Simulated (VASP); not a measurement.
All values below come from PBE GGA + U (Dudarev), VASP's PBE PAW potentials (set 64) (plane waves; VASP).

VASP input:

### POSCAR
```
TiSe2
1
    3.5498130000     0.0000000000     0.0000000000
   -1.7749060000     3.0742280000     0.0000000000
    0.0000000000     0.0000000000     6.3355700000
Ti Se
1 2
Direct
  0.0000000000   0.0000000000   0.0000000000
  0.3333330000   0.6666670000   0.2399300000
  0.6666670000   0.3333330000   0.7600700000
```

**KPOINTS**
```
Automatic mesh
0
Gamma
11 11 5
0 0 0
```

**INCAR**
```
LCHARG=.FALSE.
LDAUL=2 -1
LDAUU=8.0 0
SIGMA=0.1   ! width (eV)
SYSTEM=TiSe2
LASPH=.TRUE.   ! aspherical one-centre terms
LDAUTYPE=2   ! Dudarev
EDIFF=1E-6   ! SCF stop (eV)
LDAUJ=0 0
GGA=PE   ! PBE
ISMEAR=0   ! Gaussian
LWAVE=.FALSE.
LREAL=.FALSE.
NELM=100
LMAXMIX=4   ! l cut-off of mixed one-centre charges
ISIF=2   ! forces and stress, cell fixed
PREC=Accurate
ENCUT=300   ! plane-wave cut-off (eV)
LDAU=.TRUE.
ALGO=Normal   ! blocked Davidson
```

POTCAR, in this order: Ti_sv Se (PBE.64 set). Program: vasp_std.

What VASP printed:

File OSZICAR:
```
       N       E                     dE             d eps       ncg     rms          rms(c)
DAV:   1     0.158284982838E+03    0.15828E+03   -0.87734E+03  2200   0.100E+03
DAV:   2    -0.584569787606E+01   -0.16413E+03   -0.16205E+03  2640   0.300E+02
DAV:   3    -0.175269082448E+02   -0.11681E+02   -0.11527E+02  3128   0.821E+01
DAV:   4    -0.177961400099E+02   -0.26923E+00   -0.26910E+00  3056   0.123E+01
DAV:   5    -0.178080437398E+02   -0.11904E-01   -0.11903E-01  3240   0.196E+00    0.129E+01
DAV:   6    -0.130034118157E+02    0.48046E+01   -0.33910E+01  3088   0.526E+01    0.657E+00
DAV:   7    -0.129009007713E+02    0.10251E+00   -0.50479E+00  2856   0.175E+01    0.342E+00
DAV:   8    -0.132027917322E+02   -0.30189E+00   -0.44903E+00  2760   0.150E+01    0.393E+00
DAV:   9    -0.130038943517E+02    0.19890E+00   -0.35308E+00  3032   0.147E+01    0.112E+00
DAV:  10    -0.129994632005E+02    0.44312E-02   -0.34064E-01  3024   0.393E+00    0.338E-01
DAV:  11    -0.130130486959E+02   -0.13585E-01   -0.52272E-02  3432   0.126E+00    0.639E-01
DAV:  12    -0.130057137912E+02    0.73349E-02   -0.56076E-02  3392   0.196E+00    0.858E-02
DAV:  13    -0.130060472748E+02   -0.33348E-03   -0.16815E-03  2240   0.400E-01    0.108E-01
DAV:  14    -0.130060141207E+02    0.33154E-04   -0.12005E-03  3512   0.283E-01    0.447E-02
DAV:  15    -0.130059614509E+02    0.52670E-04   -0.36259E-04  3384   0.149E-01    0.146E-02
DAV:  16    -0.130059620098E+02   -0.55891E-06   -0.14286E-05  2752   0.280E-02    0.379E-03
DAV:  17    -0.130059626883E+02   -0.67846E-06   -0.45075E-07  2024   0.684E-03
   1 F= -.13005963E+02 E0= -.13005959E+02  d E =-.781220E-05
```

**OUTCAR**
```
------------------------ aborting loop because EDIFF is reached ----------------------------------------
  FORCE on cell =-STRESS in cart. coord.  units (eV):
  Direction    XX          YY          ZZ          XY          YZ          ZX
  --------------------------------------------------------------------------------------
  Total        3.4467274      3.4467269      2.6708591      0.0000006      0.0000000      0.0000000
  in kB       79.8712129     79.8712006     61.8919717      0.0000130      0.0000000      0.0000000
  external PRESSURE =      73.8781284 kB  Pullay stress =       0.0000000 kB
  volume of cell :       69.14
      direct lattice vectors                 reciprocal lattice vectors
     3.549813000  0.000000000  0.000000000     0.281704980  0.162642413  0.000000000
    -1.774906000  3.074228000  0.000000000     0.000000000  0.325284917  0.000000000
     0.000000000  0.000000000  6.335570000     0.000000000  0.000000000  0.157838995
  FREE ENERGIE OF THE ION-ELECTRON SYSTEM (eV)
  ---------------------------------------------------
  free  energy   TOTEN  =       -13.0059626883 eV

  energy  without entropy=      -13.0059548761  energy(sigma->0) =      -13.00595878
```
(Selected blocks of OUTCAR.)

At this cut-off the stress carries a Pulay error, which pulls relaxed volumes low.

The structure comes from a computed database's TiSe2 entry; how it stands against other phases isn't given here. The cell was not relaxed at this level. The run is one of a series of settings (LDAU = .TRUE., LDAUJ = 0 0, LDAUL = 2 -1, LDAUTYPE = 2, LDAUU = 8.0 0 against the base run), some of them coarse on purpose.
